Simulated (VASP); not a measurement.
Level of theory: LDA (Ceperley-Alder, Perdew-Zunger), VASP's LDA PAW potentials (set 64) (plane waves; VASP).

VASP ran on this input.

**POSCAR**
```
Cu3Au
1.0
  3.6775962747   0.0000000000   0.0000000000
  0.0000000000   3.6775962747   0.0000000000
  0.0000000000   0.0000000000   3.6775962747
Cu Au
3 1
direct
  0.0000000000   0.5000000000   0.5000000000
  0.5000000000   0.0000000000   0.5000000000
  0.5000000000   0.5000000000   0.0000000000
  0.0000000000   0.0000000000   0.0000000000
```

### KPOINTS
```
Automatic
0
Gamma
  8 8 8
```

**INCAR**
```
# general
SYSTEM  = Cu3Au
PREC    = Accurate
ENCUT   = 500
LREAL   = .False.
LASPH   = .True.

# electronic loop
EDIFF   = 1E-6
NELM    = 100
ALGO    = Normal
LMAXMIX = 6

# smearing
ISMEAR  = 1
SIGMA   = 0.1

# ions
IBRION  = 2
NSW     = 40
ISIF    = 3
EDIFFG  = -0.02

# output
LWAVE   = .False.
LCHARG  = .False.
```

POTCAR, in this order: Cu Au (LDA.64 set). Program: vasp_std.

Output

OUTCAR:
```
 ion  position               nearest neighbor table
   1  0.000  0.500  0.500-   2 2.60   3 2.60   4 2.60   3 2.60   4 2.60   2 2.60   4 2.60   4 2.60
                             2 2.60   3 2.60   3 2.60   2 2.60
   2  0.500  0.000  0.500-   1 2.60   3 2.60   4 2.60   3 2.60   4 2.60   1 2.60   3 2.60   3 2.60
                             1 2.60   4 2.60   4 2.60   1 2.60
   3  0.500  0.500  0.000-   1 2.60   2 2.60   4 2.60   1 2.60   2 2.60   2 2.60   4 2.60   2 2.60
                             1 2.60   4 2.60   1 2.60   4 2.60
   4  0.000  0.000  0.000-   1 2.60   2 2.60   3 2.60   1 2.60   2 2.60   1 2.60   3 2.60   1 2.60
                             2 2.60   3 2.60   2 2.60   3 2.60
  LATTYP: Found a simple cubic cell.
 ALAT       =     3.6775962747
 Subroutine PRICEL returns:
 Original cell was already a primitive cell.
 Subroutine GETGRP returns: Found 48 space group operations
The static configuration has the point symmetry O_h .
The dynamic configuration has the point symmetry O_h .
 Subroutine INISYM returns: Found 48 space group operations
 Subroutine IBZKPT returns following result:
 Found     35 irreducible k-points:

 Following reciprocal coordinates:
            Coordinates               Weight
  0.000000  0.000000  0.000000      1.000000
  0.125000  0.000000  0.000000      6.000000
  0.250000  0.000000  0.000000      6.000000
  0.375000  0.000000  0.000000      6.000000
  0.500000  0.000000  0.000000      3.000000
  0.125000  0.125000  0.000000     12.000000
  0.250000  0.125000  0.000000     24.000000
  0.375000  0.125000  0.000000     24.000000
  0.500000  0.125000  0.000000     12.000000
  0.250000  0.250000  0.000000     12.000000
  0.375000  0.250000  0.000000     24.000000
  0.500000  0.250000  0.000000     12.000000
  0.375000  0.375000  0.000000     12.000000
  0.500000  0.375000  0.000000     12.000000
  0.500000  0.500000  0.000000      3.000000
  0.125000  0.125000  0.125000      8.000000
  0.250000  0.125000  0.125000     24.000000
  0.375000  0.125000  0.125000     24.000000
  0.500000  0.125000  0.125000     12.000000
  0.250000  0.250000  0.125000     24.000000
  0.375000  0.250000  0.125000     48.000000
  0.500000  0.250000  0.125000     24.000000
  0.375000  0.375000  0.125000     24.000000
  0.500000  0.375000  0.125000     24.000000
  0.500000  0.500000  0.125000      6.000000
  0.250000  0.250000  0.250000      8.000000
  0.375000  0.250000  0.250000     24.000000
  0.500000  0.250000  0.250000     12.000000
  0.375000  0.375000  0.250000     24.000000
  0.500000  0.375000  0.250000     24.000000
  0.500000  0.500000  0.250000      6.000000
  0.375000  0.375000  0.375000      8.000000
  0.500000  0.375000  0.375000     12.000000
  0.500000  0.500000  0.375000      6.000000
  0.500000  0.500000  0.500000      1.000000
   k-points           NKPTS =     35   k-points in BZ     NKDIM =     35   number of bands    NBANDS=     26
   number of dos      NEDOS =    301   number of ions     NIONS =      4
   total plane-waves  NPLWV =  21952
   dimension x,y,z NGX =    28 NGY =   28 NGZ =   28
   dimension x,y,z NGXF=    56 NGYF=   56 NGZF=   56
   ions per type =               3   1
   PREC   = accura    normal or accurate (medium, high low for compatibility)
   ISTART =      0    job   : 0-new  1-cont  2-samecut
   ICHARG =      2    charge: 1-file 2-atom 10-const
   ISPIN  =      1    spin polarized calculation?
   LNONCOLLINEAR =      F non collinear calculations
   LSORBIT =      F    spin-orbit coupling
   INIWAV =      1    electr: 0-lowe 1-rand  2-diag
   ENCUT  =  500.0 eV  36.75 Ry    6.06 a.u.   6.71  6.71  6.71*2*pi/ulx,y,z
   NELM   =    100;   NELMIN=  2; NELMDL= -5     # of ELM steps
   EDIFF  = 0.1E-05   stopping-criterion for ELM
   LREAL  =      F    real-space projection
   NLSPLINE    = F    spline interpolate recip. space projectors
...
```

OSZICAR:
```
       N       E                     dE             d eps       ncg     rms          rms(c)
DAV:   1     0.357150089619E+03    0.35715E+03   -0.20335E+04  1876   0.277E+03
DAV:   2     0.151009677632E+02   -0.34205E+03   -0.33342E+03  1824   0.453E+02
DAV:   3    -0.205924234983E+02   -0.35693E+02   -0.34292E+02  2270   0.185E+02
DAV:   4    -0.217438589032E+02   -0.11514E+01   -0.11418E+01  2624   0.384E+01
DAV:   5    -0.217576315520E+02   -0.13773E-01   -0.13739E-01  2674   0.341E+00    0.173E+01
DAV:   6    -0.198953609742E+02    0.18623E+01   -0.28402E+01  2074   0.125E+02    0.747E+00
DAV:   7    -0.187896106840E+02    0.11058E+01   -0.74164E+00  2228   0.909E+01    0.557E+00
DAV:   8    -0.187584487195E+02    0.31162E-01   -0.46315E-01  2690   0.966E+00    0.351E+00
DAV:   9    -0.187527054660E+02    0.57433E-02   -0.29461E-01  2830   0.134E+01    0.196E+00
DAV:  10    -0.187261645166E+02    0.26541E-01   -0.13277E-01  2976   0.990E+00    0.183E-01
DAV:  11    -0.187269577059E+02   -0.79319E-03   -0.11034E-02  2630   0.119E+00    0.207E-01
DAV:  12    -0.187268031340E+02    0.15457E-03   -0.39200E-04  2808   0.278E-01    0.475E-02
DAV:  13    -0.187267910708E+02    0.12063E-04   -0.12442E-04  2688   0.119E-01    0.119E-02
DAV:  14    -0.187267914520E+02   -0.38121E-06   -0.55847E-06  1568   0.276E-02
   1 F= -.18726791E+02 E0= -.18725776E+02  d E =-.187268E+02
```

**OUTCAR**
```
------------------------ aborting loop because EDIFF is reached ----------------------------------------
  FORCE on cell =-STRESS in cart. coord.  units (eV):
  Direction    XX          YY          ZZ          XY          YZ          ZX
  --------------------------------------------------------------------------------------
  Total        0.0251152      0.0251152      0.0251152      0.0000000     -0.0000000      0.0000000
  in kB        0.8090107      0.8090107      0.8090107      0.0000000     -0.0000000      0.0000000
  external PRESSURE =       0.8090107 kB  Pullay stress =       0.0000000 kB
  volume of cell :       49.74
      direct lattice vectors                 reciprocal lattice vectors
     3.677596275  0.000000000  0.000000000     0.271916743  0.000000000  0.000000000
     0.000000000  3.677596275  0.000000000     0.000000000  0.271916743  0.000000000
     0.000000000  0.000000000  3.677596275     0.000000000  0.000000000  0.271916743
  FREE ENERGIE OF THE ION-ELECTRON SYSTEM (eV)
  ---------------------------------------------------
  free  energy   TOTEN  =       -18.7267914520 eV

  energy  without entropy=      -18.7237459123  energy(sigma->0) =      -18.72577627

 reached required accuracy - stopping structural energy minimisation
```
(Selected blocks of OUTCAR.)

The compound is Cu3Au in the L1_2 structure. It was relaxed first, which changed the volume by -6 %.
